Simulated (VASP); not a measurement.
# K3Ba (Fm-3m) in VASP: a series of runs, part 2 of 2

VASP 6.6.1. The steps go on from the part before.

## Step 4: Single point, r2SCAN

This run uses another cell than the first one, of 75.83 Å³/atom.

POSCAR

```
K3Ba
1.0
    0.0000000000      5.3328579881      5.3328579881
    5.3328579881      0.0000000000      5.3328579881
    5.3328579881      5.3328579881      0.0000000000
Ba K
1 3
Direct
    0.0000000000      0.0000000000      0.0000000000
    0.5000000000      0.5000000000      0.5000000000
    0.2500000000      0.2500000000      0.2500000000
    0.7500000000      0.7500000000      0.7500000000
```

INCAR.step1

```
PREC     = Accurate       # precision mode
ENCUT    = 520            # plane-wave cutoff, eV
ISMEAR   = -1             # smearing method
SIGMA    = 0.1            # smearing width, eV
LREAL    = F              # projectors in reciprocal space
LASPH    = T              # aspherical terms in the spheres
NELM     = 100            # most SCF steps
NBANDS   = 26             # bands
GGA      = PE             # functional
ALGO     = Normal         # electronic algorithm
EDIFF    = 1E-4           # SCF threshold, eV
LWAVE    = T              # write WAVECAR
LCHARG   = F              # write CHGCAR
```

INCAR.step2

```
PREC     = Accurate       # precision mode
ENCUT    = 520            # plane-wave cutoff, eV
EDIFF    = 1E-7           # SCF threshold, eV
ISMEAR   = -1             # smearing method
SIGMA    = 0.1            # smearing width, eV
LREAL    = F              # projectors in reciprocal space
LASPH    = T              # aspherical terms in the spheres
NELM     = 100            # most SCF steps
ALGO     = Normal         # electronic algorithm
ISIF     = 2              # what is computed and relaxed
LWAVE    = F              # write WAVECAR
LCHARG   = T              # write CHGCAR
METAGGA  = R2SCAN         # meta-GGA
LMIXTAU  = T            
LELF     = T              # ELF
LVHAR    = T            
NBANDS   = 26             # bands
ISTART   = 1
```

KPOINTS

```
regular mesh
0
Gamma
  4 4 4
```

Potentials or basis: VASP PAW PBE potentials, release 64 (Ba_sv, K_sv).

Command:

```bash
> cat potpaw_PBE.64/Ba_sv/POTCAR potpaw_PBE.64/K_sv/POTCAR > POTCAR
> cp INCAR.step1 INCAR
> mpirun -np 1 vasp_std > vasp.out
> cp INCAR.step2 INCAR
> mpirun -np 1 vasp_std > vasp.out
```

OUTCAR:

```text
PREC = Accurate
   ENCUT = 520
   EDIFF = 1E-7
   ISMEAR = -1
   LREAL = F
   LASPH = T
   NELM = 100
   ISIF = 2
   METAGGA = R2SCAN
   ISTART = 1

 ion  position               nearest neighbor table
   1  0.000  0.000  0.000-
   2  0.500  0.500  0.500-
   3  0.250  0.250  0.250-
   4  0.750  0.750  0.750-

  LATTYP: Found a face centered cubic cell.
 ALAT       =    10.6657159762

  Lattice vectors:

 A1 = (   0.0000000000,   5.3328579881,   5.3328579881)
 A2 = (   5.3328579881,   0.0000000000,   5.3328579881)
 A3 = (   5.3328579881,   5.3328579881,   0.0000000000)

Analysis of symmetry for initial positions (statically):
=====================================================================
 Subroutine PRICEL returns:
 Original cell was already a primitive cell.

 Routine SETGRP: Setting up the symmetry group for a
 face centered cubic supercell.

 Subroutine GETGRP returns: Found 48 space group operations
 (whereof 48 operations were pure point group operations)
 out of a pool of 48 trial point group operations.

The static configuration has the point symmetry O_h .

Analysis of symmetry for dynamics (positions and initial velocities):
=====================================================================
 Subroutine PRICEL returns:
 Original cell was already a primitive cell.

 Routine SETGRP: Setting up the symmetry group for a
 face centered cubic supercell.

 Subroutine GETGRP returns: Found 48 space group operations
 (whereof 48 operations were pure point group operations)
 out of a pool of 48 trial point group operations.

The dynamic configuration has the point symmetry O_h .

 Subroutine INISYM returns: Found 48 space group operations
[... 95 lines left out ...]
   NELECT =      37.0000    total number of electrons
   NUPDOWN=      -1.0000    fix difference up-down
   EMIN   =  10.00;   EMAX   =-10.00  energy-range for DOS
   EFERMI =   0.00;   METHOD = LEGACY
   ISMEAR =    -1;   SIGMA  =   0.10  broadening in eV -4-tet -1-fermi 0-gaus
   EFERMI_NEDOS =   21; number of points for ismear=-14 and -15
   IALGO  =     38    algorithm
   IMIX   =      4    mixing-type and parameters
     AMIX     =   0.40;   BMIX     =  1.00
     AMIX_MAG =   1.60;   BMIX_MAG =  1.00
  volume/ion in A,a.u.               =      75.83       511.74
  Fermi-wavevector in a.u.,A,eV,Ry     =   0.811905  1.534279  8.968828  0.659190
  Thomas-Fermi vector in A             =   1.921350
   LORBIT       =      0    0 simple, 1 ext, 2 COOP (PROOUT), +10 PAW based schemes
   METAGGA = R2SCAN    functional components
   LHFCALC =     F    Hartree Fock is set to
   AEXX    =    0.0000 exact exchange contribution
   IVDW    =     0    specifies the selected vdW correction
   LEPSILON=     F    determine dielectric tensor
   LRPA    =     F    only Hartree local field effects (RPA)
 non-spin polarized calculation
  energy-cutoff  :      520.00
  volume of cell :      303.33
 maximum number of plane-waves:      8192
   NGX = 29   NGY = 29   NGZ = 29

 number of electron      37.0000002 magnetization

 Free energy of the ion-electron system (eV)
  ---------------------------------------------------
  ext. energy  EPLUGINS =         0.00000000
  ---------------------------------------------------
  free energy    TOTEN  =       -44.05544396 eV

  energy without entropy =      -43.91694022  energy(sigma->0) =      -43.98619209

 E-fermi :   0.1610     XC(G=0):  -6.2265

 val. band max:        0.1360124939   @ k =   0.2500   0.0000   0.0000
 cond. band min:       0.2766755344   @ k =   0.5000   0.5000   0.0000
 fundamental gap:      0.1406630405
 Fermi energy:         0.1609716565

 k-point     1 :       0.0000    0.0000    0.0000
  band No.  band energies     occupation
      1     -33.1611      2.00000
      2     -33.1588      2.00000
      3     -33.1560      2.00000
      4     -31.0042      2.00000
      5     -15.8821      2.00000
      6     -15.8821      2.00000
[... 221 lines left out ...]
     25       1.6381      0.00000
     26       3.1216      0.00000

------------------------ aborting loop because EDIFF is reached ----------------------------------------

  FORCE on cell =-STRESS in cart. coord.  units (eV):
  Direction    XX          YY          ZZ          XY          YZ          ZX
  --------------------------------------------------------------------------------------
  -------------------------------------------------------------------------------------
  Total       -0.1412728     -0.1412728     -0.1412728     -0.0000000     -0.0000000      0.0000000
  in kB       -0.7462068     -0.7462068     -0.7462068     -0.0000000     -0.0000000      0.0000000
  external PRESSURE =      -0.7462068 kB  Pullay stress =       0.0000000 kB

 VOLUME and BASIS-vectors are now :
 -----------------------------------------------------------------------------
  energy-cutoff  :      520.00
  volume of cell :      303.33
      direct lattice vectors                 reciprocal lattice vectors
     0.000000000  5.332857988  5.332857988    -0.093758356  0.093758356  0.093758356
     5.332857988  0.000000000  5.332857988     0.093758356 -0.093758356  0.093758356
     5.332857988  5.332857988  0.000000000     0.093758356  0.093758356 -0.093758356

 POSITION                                       TOTAL-FORCE (eV/Angst)
 -----------------------------------------------------------------------------------
      0.00000      0.00000      0.00000        -0.000000      0.000000      0.000000
      5.33286      5.33286      5.33286        -0.000000      0.000000      0.000000
      2.66643      2.66643      2.66643        -0.000000     -0.000000     -0.000000
      7.99929      7.99929      7.99929         0.000000      0.000000      0.000000
 -----------------------------------------------------------------------------------
    total drift:                                0.000000      0.000000      0.000000

  FREE ENERGIE OF THE ION-ELECTRON SYSTEM (eV)
  ---------------------------------------------------
  free  energy   TOTEN  =       -44.0554439604 eV

  energy  without entropy=      -43.9169402180  energy(sigma->0) =      -43.98619209
```

OUTCAR.step1:

```text
PREC = Accurate
   ENCUT = 520
   ISMEAR = -1
   LREAL = F
   LASPH = T
[... 439 lines left out ...]
      0.00000      0.00000      0.00000         0.000000     -0.000000     -0.000000
      5.33286      5.33286      5.33286         0.000000     -0.000000     -0.000000
      2.66643      2.66643      2.66643         0.000000      0.000000     -0.000000
      7.99929      7.99929      7.99929        -0.000000     -0.000000      0.000000
 -----------------------------------------------------------------------------------
    total drift:                                0.000000      0.000000      0.000000

  FREE ENERGIE OF THE ION-ELECTRON SYSTEM (eV)
  ---------------------------------------------------
  free  energy   TOTEN  =        -4.6497024246 eV

  energy  without entropy=       -4.4896902641  energy(sigma->0) =       -4.56969634
```

OSZICAR.step1:

```text
N       E                     dE             d eps       ncg     rms          rms(c)
DAV:   1     0.271656371940E+03    0.27166E+03   -0.14957E+04   424   0.112E+03
DAV:   2     0.186719923438E+02   -0.25298E+03   -0.24999E+03   552   0.294E+02
DAV:   3    -0.369178491747E+01   -0.22364E+02   -0.22205E+02   654   0.680E+01
DAV:   4    -0.458528048456E+01   -0.89350E+00   -0.88935E+00   548   0.134E+01
DAV:   5    -0.463677839121E+01   -0.51498E-01   -0.51479E-01   646   0.253E+00    0.374E+00
DAV:   6    -0.464279456565E+01   -0.60162E-02   -0.25312E-02   536   0.897E-01    0.232E+00
DAV:   7    -0.464950651336E+01   -0.67119E-02   -0.23107E-02   500   0.827E-01    0.120E-01
DAV:   8    -0.464968325851E+01   -0.17675E-03   -0.34433E-03   584   0.321E-01    0.103E-01
DAV:   9    -0.464970242463E+01   -0.19166E-04   -0.21817E-04   382   0.655E-02
   1 F= -.46497024E+01 E0= -.45696963E+01  d E =-.160012E+00
```

Run time: 8.9 min. Hardware: 1 thread of Intel Xeon 8259CL, shared host; peak memory 0.5 GiB.

Results:

* Free energy: -44.0554 eV
* Pressure: -0.1 GPa
* Band gap on the k mesh: zero (an odd number of electrons rules out a gap without spin polarisation)

Caveat: the PAW data sets were made with another functional, which shifts forces and pressure a little; spin-orbit coupling is left out, which moves the levels of the heavy elements.

## Step 5: Overview

| cell | gap on the mesh (eV) | pressure (GPa) |
| --- | --- | --- |
| a = 7.442 Å, angles 60.0°, 4 atoms | none | 0.1 |
| a = 7.492 Å, angles 60.0°, 4 atoms | none | 0.0 |
| a = 7.542 Å, angles 60.0°, 4 atoms | none | -0.1 |

Alike in all rows: task single point; level r2SCAN; potentials or basis VASP PAW PBE potentials, release 64 (Ba_sv, K_sv); no spin polarisation; k mesh 4 × 4 × 4; cutoff (eV) 520; smearing fermi-dirac 0.1 eV.

Caveats: the PAW data sets were made with another functional, which shifts forces and pressure a little; spin-orbit coupling is left out, which moves the levels of the heavy elements.

Absolute energies hang on the potentials; compare differences alone.

The gap in the log of VASP goes by the Fermi energy; the results here count the filled bands.